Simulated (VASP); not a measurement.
# FeF3 (Pm-3m) in VASP: single point with PBEsol+U

Aim: the single point of FeF3 with PBEsol+U.

Everything below comes from runs of VASP 6.6.1. Logs are shortened: lines on timing, memory, paths and dates and some standing lists are left out, and cuts for length are marked.

### Step 1. The cell of the first run

Symmetry: Pm-3m, No. 221, cubic system. Conventional cell: a = 3.976 Å, b = 3.976 Å, c = 3.976 Å, α = 90.00°, β = 90.00°, γ = 90.00°. Within 2.6 Å of Fe (site symmetry m-3m) lie 6 F at 1.99 Å. Within 2.6 Å of F (site symmetry 4/mmm) lie 2 Fe at 1.99 Å. F (site symmetry 4/mmm) has 2 Fe at 1.99 Å within 2.6 Å.

### Step 2. Single point, PBEsol+U, collinear spin, ferromagnetic start

Contents of INCAR:

```
SYSTEM = FeF3
  ALGO = Normal
  EDIFF = 1E-6
  ENCUT = 520
  GGA = PS
  ISIF = 2
  ISMEAR = 0
  ISPIN = 2
  LASPH = .TRUE.
  LCHARG = .TRUE.
  LDAU = .TRUE.
  LDAUJ = 0 0
  LDAUL = 2 -1
  LDAUPRINT = 1
  LDAUTYPE = 2
  LDAUU = 8 0
  LELF = .TRUE.
  LMAXMIX = 4
  LORBIT = 11
  LREAL = .FALSE.
  LVHAR = .TRUE.
  LWAVE = .FALSE.
  MAGMOM = 5 5 0 0 0 0 0 0
  NBANDS = 43
  NELM = 150
  PREC = Accurate
  SIGMA = 0.05
```

Contents of KPOINTS:

```
k-points
0
G
  5 5 3
  0 0 0
```

Contents of POSCAR:

```
FeF3
1.0
    3.9761597000      0.0000000000      0.0000000000
    0.0000000000      3.9761597000      0.0000000000
    0.0000000000      0.0000000000      7.9523194000
Fe F
2 6
Direct
    0.0000000000      0.0000000000      0.0000000000
    0.0000000000      0.0000000000      0.5000000000
    0.5000000000      0.0000000000      0.0000000000
    0.0000000000      0.0000000000      0.2500000000
    0.0000000000      0.5000000000      0.0000000000
    0.5000000000      0.0000000000      0.5000000000
    0.0000000000      0.0000000000      0.7500000000
    0.0000000000      0.5000000000      0.5000000000
```

Potentials or basis: VASP PAW PBE potentials, release 64 (Fe, F).

The run is started by

```
cat potpaw_PBE.64/Fe/POTCAR potpaw_PBE.64/F/POTCAR > POTCAR
mpirun -np 1 vasp_std > vasp.out
```

OUTCAR:

```text
SYSTEM = FeF3
   EDIFF = 1E-6
   ENCUT = 520
   GGA = PS
   ISIF = 2
   ISMEAR = 0
   ISPIN = 2
   LASPH = .TRUE.
   LORBIT = 11
   LREAL = .FALSE.
   NELM = 150
   PREC = Accurate

 ion  position               nearest neighbor table
   1  0.000  0.000  0.000-   3 1.99   4 1.99   5 1.99   7 1.99   5 1.99   3 1.99
   2  0.000  0.000  0.500-   4 1.99   6 1.99   7 1.99   8 1.99   8 1.99   6 1.99
   3  0.500  0.000  0.000-   1 1.99   1 1.99
   4  0.000  0.000  0.250-   1 1.99   2 1.99
   5  0.000  0.500  0.000-   1 1.99   1 1.99
   6  0.500  0.000  0.500-   2 1.99   2 1.99
   7  0.000  0.000  0.750-   1 1.99   2 1.99
   8  0.000  0.500  0.500-   2 1.99   2 1.99

  LATTYP: Found a simple tetragonal cell.
 ALAT       =     3.9761597000
 C/A-ratio  =     2.0000000000

  Lattice vectors:

 A1 = (   3.9761597000,   0.0000000000,   0.0000000000)
 A2 = (   0.0000000000,   3.9761597000,   0.0000000000)
 A3 = (   0.0000000000,   0.0000000000,   7.9523194000)

Analysis of symmetry for initial positions (statically):
=====================================================================
 Subroutine PRICEL returns following result:

  LATTYP: Found a simple cubic cell.
 ALAT       =     3.9761597000
[... 12 lines left out ...]
 Subroutine GETGRP returns: Found 16 space group operations
 (whereof 16 operations were pure point group operations)
 out of a pool of 16 trial point group operations.

The static configuration has the point symmetry D_4h.

Analysis of symmetry for dynamics (positions and initial velocities):
=====================================================================
 Subroutine PRICEL returns following result:

  LATTYP: Found a simple cubic cell.
 ALAT       =     3.9761597000
[... 12 lines left out ...]
 Subroutine GETGRP returns: Found 16 space group operations
 (whereof 16 operations were pure point group operations)
 out of a pool of 16 trial point group operations.

The dynamic configuration has the point symmetry D_4h.

Analysis of structural, dynamic, and magnetic symmetry:
=====================================================================
 Subroutine PRICEL returns following result:

  LATTYP: Found a simple cubic cell.
 ALAT       =     3.9761597000
[... 12 lines left out ...]
 Subroutine GETGRP returns: Found 16 space group operations
 (whereof 16 operations were pure point group operations)
 out of a pool of 16 trial point group operations.

The overall configuration has the point symmetry D_4h.

 Subroutine INISYM returns: Found 16 space group operations
 (whereof 16 operations are pure point group operations),
 and found     2 'primitive' translations

----------------------------------------------------------------------------------------

                                     Primitive cell

  volume of cell :      62.8625

  direct lattice vectors                    reciprocal lattice vectors
     3.976159700  0.000000000  0.000000000     0.251498953  0.000000000  0.000000000
     0.000000000  3.976159700  0.000000000     0.000000000  0.251498953  0.000000000
     0.000000000  0.000000000  3.976159700     0.000000000  0.000000000  0.251498953

  length of vectors
     3.976159700  3.976159700  3.976159700     0.251498953  0.251498953  0.251498953

  position of ions in fractional coordinates (direct lattice)
     0.000000000  0.000000000  0.000000000
     0.500000000  0.000000000  0.000000000
     0.000000000  0.000000000  0.500000000
[... 138 lines left out ...]
  o =  0.9961  v =  0.0000  0.9998  0.0000 -0.0202  0.0000  0.0000  0.0000  0.0000  0.0000  0.0000      0.0000  0.0000  0.0000  0.0000  0.0000  0.0000  0.0000  0.0000  0.0000  0.0000
  o =  0.9961  v =  1.0000  0.0000  0.0000  0.0000  0.0000  0.0000  0.0000  0.0000  0.0000  0.0000      0.0000  0.0000  0.0000  0.0000  0.0000  0.0000  0.0000  0.0000  0.0000  0.0000
  o =  1.0999  v =  0.0000 -0.0000 -0.0000  0.0000  1.0000  0.0000  0.0000  0.0000  0.0000  0.0000      0.0000  0.0000  0.0000  0.0000  0.0000  0.0000  0.0000  0.0000  0.0000  0.0000
  o =  1.0999  v =  0.0000  0.0000 -1.0000  0.0000 -0.0000  0.0000  0.0000  0.0000  0.0000  0.0000      0.0000  0.0000  0.0000  0.0000  0.0000  0.0000  0.0000  0.0000  0.0000  0.0000

atom =   2  type =  1  l = 2

 onsite density matrix

spin component  1

  0.9961 -0.0000  0.0000  0.0000 -0.0000
 -0.0000  0.9961 -0.0000 -0.0000 -0.0000
  0.0000 -0.0000  1.0999 -0.0000  0.0000
  0.0000 -0.0000 -0.0000  0.9961 -0.0000
 -0.0000 -0.0000  0.0000 -0.0000  1.0999

spin component  2

  0.0528  0.0000 -0.0000 -0.0000  0.0000
  0.0000  0.0528  0.0000  0.0000  0.0000
 -0.0000  0.0000  0.1564 -0.0000 -0.0000
 -0.0000  0.0000 -0.0000  0.0528  0.0000
  0.0000  0.0000 -0.0000  0.0000  0.1564

 occupancies and eigenvectors

  o =  0.0528  v =  0.0000  0.0000  0.0000  0.0000  0.0000  0.0000 -1.0000 -0.0000 -0.0007  0.0000      0.0000  0.0000  0.0000  0.0000  0.0000  0.0000  0.0000  0.0000  0.0000  0.0000
  o =  0.0528  v =  0.0000  0.0000  0.0000  0.0000  0.0000  0.0000  0.0007  0.0000 -1.0000  0.0000      0.0000  0.0000  0.0000  0.0000  0.0000  0.0000  0.0000  0.0000  0.0000  0.0000
  o =  0.0528  v =  0.0000  0.0000  0.0000  0.0000  0.0000  1.0000  0.0000  0.0000  0.0000  0.0000      0.0000  0.0000  0.0000  0.0000  0.0000  0.0000  0.0000  0.0000  0.0000  0.0000
  o =  0.1564  v =  0.0000  0.0000  0.0000  0.0000  0.0000  0.0000  0.0000 -0.0000 -0.0000 -1.0000      0.0000  0.0000  0.0000  0.0000  0.0000  0.0000  0.0000  0.0000  0.0000  0.0000
  o =  0.1564  v =  0.0000  0.0000  0.0000  0.0000  0.0000  0.0000 -0.0000 -1.0000 -0.0000  0.0000      0.0000  0.0000  0.0000  0.0000  0.0000  0.0000  0.0000  0.0000  0.0000  0.0000
  o =  0.9961  v =  0.0000  0.0046 -0.0000 -1.0000 -0.0000  0.0000  0.0000  0.0000  0.0000  0.0000      0.0000  0.0000  0.0000  0.0000  0.0000  0.0000  0.0000  0.0000  0.0000  0.0000
  o =  0.9961  v =  0.0000 -1.0000 -0.0000 -0.0046 -0.0000  0.0000  0.0000  0.0000  0.0000  0.0000      0.0000  0.0000  0.0000  0.0000  0.0000  0.0000  0.0000  0.0000  0.0000  0.0000
  o =  0.9961  v =  1.0000  0.0000  0.0000  0.0000  0.0000  0.0000  0.0000  0.0000  0.0000  0.0000      0.0000  0.0000  0.0000  0.0000  0.0000  0.0000  0.0000  0.0000  0.0000  0.0000
  o =  1.0999  v =  0.0000  0.0000  0.0000  0.0000 -1.0000  0.0000  0.0000  0.0000  0.0000  0.0000      0.0000  0.0000  0.0000  0.0000  0.0000  0.0000  0.0000  0.0000  0.0000  0.0000
  o =  1.0999  v =  0.0000  0.0000 -1.0000  0.0000 -0.0000  0.0000  0.0000  0.0000  0.0000  0.0000      0.0000  0.0000  0.0000  0.0000  0.0000  0.0000  0.0000  0.0000  0.0000  0.0000

 number of electron      57.9999949 magnetization      10.0000017

 Free energy of the ion-electron system (eV)
  ---------------------------------------------------
  ext. energy  EPLUGINS =         0.00000000
  ---------------------------------------------------
  free energy    TOTEN  =       -41.91783452 eV

  energy without entropy =      -41.91783452  energy(sigma->0) =      -41.91783452

 E-fermi :  -3.4098     XC(G=0):  -8.3306

 val. band max:       -3.6234483129   @ k =   0.4000   0.4000   0.0000
 cond. band min:      -0.0987134550   @ k =   0.0000   0.0000   0.0000
 fundamental gap:      3.5247348578
 Fermi energy:        -3.4098474314

 spin component 1

 k-point     1 :       0.0000    0.0000    0.0000
  band No.  band energies     occupation
      1     -24.1921      1.00000
      2     -24.0560      1.00000
      3     -23.8029      1.00000
      4     -23.8028      1.00000
      5     -23.7958      1.00000
      6     -23.6115      1.00000
[... 517 lines left out ...]
     40       8.9437      0.00000
     41       9.3760      0.00000
 Fermi energy:        -3.4098474314

 spin component 2

 k-point     1 :       0.0000    0.0000    0.0000
  band No.  band energies     occupation
      1     -23.9678      1.00000
      2     -23.7335      1.00000
      3     -23.4065      1.00000
      4     -23.2521      1.00000
      5     -23.2521      1.00000
      6     -23.2450      1.00000
[... 517 lines left out ...]
     40       9.6310      0.00000
     41      10.1704      0.00000
 [bands above 41 left out]

------------------------ aborting loop because EDIFF is reached ----------------------------------------

  FORCE on cell =-STRESS in cart. coord.  units (eV):
  Direction    XX          YY          ZZ          XY          YZ          ZX
  --------------------------------------------------------------------------------------
  -------------------------------------------------------------------------------------
  Total       -9.1856911     -9.1856911     -9.1853972      0.0000000     -0.0000000      0.0000000
  in kB     -117.0579638   -117.0579638   -117.0542185      0.0000000     -0.0000000      0.0000000
  external PRESSURE =    -117.0567154 kB  Pullay stress =       0.0000000 kB

 VOLUME and BASIS-vectors are now :
 -----------------------------------------------------------------------------
  energy-cutoff  :      520.00
  volume of cell :      125.72
      direct lattice vectors                 reciprocal lattice vectors
     3.976159700  0.000000000  0.000000000     0.251498953  0.000000000  0.000000000
     0.000000000  3.976159700  0.000000000     0.000000000  0.251498953  0.000000000
     0.000000000  0.000000000  7.952319400     0.000000000  0.000000000  0.125749476

 POSITION                                       TOTAL-FORCE (eV/Angst)
 -----------------------------------------------------------------------------------
      0.00000      0.00000      0.00000         0.000000      0.000000      0.000000
      0.00000      0.00000      3.97616         0.000000      0.000000      0.000000
      1.98808      0.00000      0.00000         0.000000     -0.000000     -0.000000
      0.00000      0.00000      1.98808         0.000000      0.000000     -0.000000
      0.00000      1.98808      0.00000        -0.000000      0.000000     -0.000000
      1.98808      0.00000      3.97616        -0.000000     -0.000000     -0.000000
      0.00000      0.00000      5.96424        -0.000000      0.000000      0.000000
      0.00000      1.98808      3.97616        -0.000000     -0.000000     -0.000000
 -----------------------------------------------------------------------------------
    total drift:                                0.000000      0.000000      0.000000

  FREE ENERGIE OF THE ION-ELECTRON SYSTEM (eV)
  ---------------------------------------------------
  free  energy   TOTEN  =       -41.9178345204 eV

  energy  without entropy=      -41.9178345204  energy(sigma->0) =      -41.91783452

 total charge

# of ion       s       p       d       tot
------------------------------------------
    1        0.316   0.457   5.630   6.404
    2        0.316   0.457   5.630   6.404
    3        1.728   4.355   0.000   6.083
    4        1.728   4.355   0.000   6.083
    5        1.728   4.355   0.000   6.083
    6        1.728   4.355   0.000   6.083
    7        1.728   4.355   0.000   6.083
    8        1.728   4.355   0.000   6.083
--------------------------------------------------
tot         11.002  27.042  11.261  49.304

 magnetization (x)

# of ion       s       p       d       tot
------------------------------------------
    1        0.024   0.030   4.701   4.756
    2        0.024   0.030   4.701   4.756
    3        0.003   0.093   0.000   0.096
    4        0.003   0.093   0.000   0.096
    5        0.003   0.093   0.000   0.096
    6        0.003   0.093   0.000   0.096
    7        0.003   0.093   0.000   0.096
    8        0.003   0.093   0.000   0.096
--------------------------------------------------
tot          0.065   0.618   9.403  10.086
```

Wall time 3.7 min (1 thread of Intel Xeon Platinum 8488C (Sapphire Rapids), shared host); peak memory 0.31 GiB.

What came out:

| Item | Value |
| --- | --- |
| Free energy | -41.9178 eV |
| Pressure | -11.7 GPa |
| Band gap on the k mesh | 3.52 eV |
| Net moment | 10.00 μB per cell |
| Site moments | Fe +4.76; F +0.10 μB |
| Valence electrons inside the program's atomic spheres | Fe 6.40; F 6.08 |

Eigenvalues of the final occupation matrices:
| site | spin | trace | eigenvalues |
| --- | --- | --- | --- |
| site 1 d | 1 | 5.19 | 1.00 1.00 1.00 1.10 1.10 |
| site 1 d | 2 | 0.47 | 0.05 0.05 0.05 0.16 0.16 |
| site 2 d | 1 | 5.19 | 1.00 1.00 1.00 1.10 1.10 |
| site 2 d | 2 | 0.47 | 0.05 0.05 0.05 0.16 0.16 |

Caveat: the cell stands under tension; the PAW data sets were made with another functional, which shifts forces and pressure a little; an odd mesh through Γ misses points on the zone boundary, where band edges can lie; the run started ferromagnetic, and an antiferromagnetic order may lie lower in energy.
